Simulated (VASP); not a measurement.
Input for VASP

### KPOINTS
```
Automatic mesh
0
Gamma
12 12 12
0 0 0
```

**INCAR**
```
SYSTEM = Pd
PREC = Accurate
ENCUT = 400
EDIFF = 1E-6
NELM = 100
ALGO = Normal
LREAL = .FALSE.
LASPH = .TRUE.
ISMEAR = 1
SIGMA = 0.1
GGA = PE
LMAXMIX = 4
LWAVE = .FALSE.
LCHARG = .FALSE.
ISIF = 2
ISPIN = 2
MAGMOM = 1.0 1.0 1.0
```

**POSCAR**
```
Pd
1
    0.0000000000     1.9839000000     1.9839000000
    1.9839000000     0.0000000000     1.9839000000
    1.9839000000     1.9839000000     0.0000000000
Pd
1
Direct
  0.0000000000   0.0000000000   0.0000000000
```

POTCAR, in this order: Pd (PBE.64 set). Program: vasp_std.

One choice in this input is risky. Which, and does it do harm here?

The risk: MAGMOM holds more values than there are atoms. Here it does no harm: the run (PBE GGA, plane waves, VASP's PBE PAW potentials (set 64)) converges to the same energy and pressure as with the safe setting.
File OSZICAR:
```
       N       E                     dE             d eps       ncg     rms          rms(c)
DAV:   1     0.330203071646E+02    0.33020E+02   -0.41529E+03  2968   0.697E+02
DAV:   2    -0.502906633185E+01   -0.38049E+02   -0.36896E+02  3194   0.165E+02
DAV:   3    -0.543106207821E+01   -0.40200E+00   -0.40091E+00  3318   0.183E+01
DAV:   4    -0.543327294344E+01   -0.22109E-02   -0.22106E-02  3254   0.141E+00
DAV:   5    -0.543330171734E+01   -0.28774E-04   -0.28774E-04  3604   0.140E-01    0.695E+00
DAV:   6    -0.522843071515E+01    0.20487E+00   -0.12175E+00  3040   0.949E+00    0.331E+00
DAV:   7    -0.522222765923E+01    0.62031E-02   -0.10538E-02  3338   0.835E-01    0.187E+00
DAV:   8    -0.521959135651E+01    0.26363E-02   -0.15080E-03  3130   0.375E-01    0.908E-01
DAV:   9    -0.521932200402E+01    0.26935E-03   -0.26519E-04  3174   0.134E-01    0.432E-02
DAV:  10    -0.521935980593E+01   -0.37802E-04   -0.36691E-05  3402   0.524E-02    0.143E-02
DAV:  11    -0.521936334469E+01   -0.35388E-05   -0.24220E-06  2830   0.161E-02    0.672E-03
DAV:  12    -0.521936399019E+01   -0.64550E-06   -0.18246E-06  2204   0.982E-03
   1 F= -.52193640E+01 E0= -.52195796E+01  d E =0.646909E-03  mag=     0.3523
```

The compound is Pd in the fcc structure. The cell was not relaxed at this level.
